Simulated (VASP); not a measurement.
Given:

```
CELL_PARAMETERS angstrom
     -2.91352     2.91352     1.58010
      2.91352    -2.91352     1.58010
      2.91352     2.91352    -1.58010
ATOMIC_POSITIONS crystal
  Sn 0.25000 0.75000 0.50000
  Sn 0.00000 0.00000 0.00000
```

Computed with PBEsol GGA, VASP's PBE PAW potentials (set 64) (plane waves; VASP). Settings: 480 eV cut-off, 12×12×12 Γ-centred mesh, first-order Methfessel-Paxton smearing of 0.10 eV, potentials Sn_d.

Each relaxation starts from this cell; other phases were not tried.

**Question.** The cell is relaxed at 1 GPa. What happens?

**Answer.** The volume per atom goes from 26.83 to 26.38 Å³ (-1.7 %), and the cell becomes a = 5.795 Å, b = 5.795 Å, c = 3.142 Å, α = 90.00°, β = 90.00°, γ = 90.00°, space group I4_1/amd.

**Question.** The cell is relaxed at 20 GPa. What happens?

**Answer.** The volume per atom goes from 26.83 to 21.70 Å³ (-19.1 %), and the cell becomes a = b = 5.441 Å, c = 2.932 Å, α = β = γ = 90.00°, space group I4_1/amd.

Failed runs are left out, and for metals the shear rows, which the mesh's noise covers.

The compound is Sn in the beta structure.
